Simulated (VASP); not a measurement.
```
NaF
1.0
    0.00000     2.34605     2.34605
    2.34605     0.00000     2.34605
    2.34605     2.34605     0.00000
Na F
1 1
Cartesian
  0.00000   0.00000   0.00000
  2.34605   2.34605   2.34605
```

These are PBE GGA, VASP's PBE PAW potentials (set 64) (plane waves; VASP) values and carry that method's errors. Run with 600 eV cut-off, 12×12×12 Γ-centred mesh, Gaussian smearing of 0.050 eV, potentials Na_pv F.

Each row applies one change to this cell, which was relaxed at other settings and keeps the small stress of the first row; at a fixed cut-off the stress holds a Pulay part, so it need not integrate to ΔE exactly. Stress is in GPa, positive when the cell is compressed; gaps are those on the k-mesh, and 0.00 means metallic.

| change | ΔE (meV/atom) | σxx | σyy | σzz | largest shear component, with its sign (GPa) | gap (eV) |
|---|---|---|---|---|---|---|
| none | 0.0 | 0.03 | 0.03 | 0.03 | 0.00 | 6.10 |
| shear strain γ_xy = +0.5 % | 0.0 | 0.04 | 0.04 | 0.03 | -0.13 | 6.10 |
| shear strain γ_xy = -0.5 % | 0.0 | 0.04 | 0.04 | 0.03 | 0.13 | 6.10 |
| shear strain γ_xy = +1.0 % | 0.1 | 0.04 | 0.04 | 0.03 | -0.27 | 6.09 |
| shear strain γ_xy = -1.0 % | 0.1 | 0.04 | 0.04 | 0.03 | 0.27 | 6.09 |
| shear strain γ_xy = +1.5 % | 0.3 | 0.04 | 0.04 | 0.03 | -0.40 | 6.08 |
| shear strain γ_xy = -1.5 % | 0.3 | 0.04 | 0.04 | 0.03 | 0.40 | 6.08 |
| shear strain γ_xy = +2.0 % | 0.4 | 0.04 | 0.04 | 0.03 | -0.54 | 6.08 |
| shear strain γ_xy = -2.0 % | 0.4 | 0.04 | 0.04 | 0.03 | 0.54 | 6.08 |
| shear strain γ_xy = +2.5 % | 0.7 | 0.04 | 0.04 | 0.02 | -0.67 | 6.07 |
| shear strain γ_xy = -2.5 % | 0.7 | 0.04 | 0.04 | 0.02 | 0.67 | 6.07 |
| shear strain γ_xy = +3.0 % | 1.0 | 0.05 | 0.05 | 0.01 | -0.81 | 6.06 |
| shear strain γ_xy = -3.0 % | 1.0 | 0.05 | 0.05 | 0.01 | 0.81 | 6.06 |

Failed runs are left out, and for metals the shear rows, which the mesh's noise covers.

The compound is NaF in the rock salt structure.
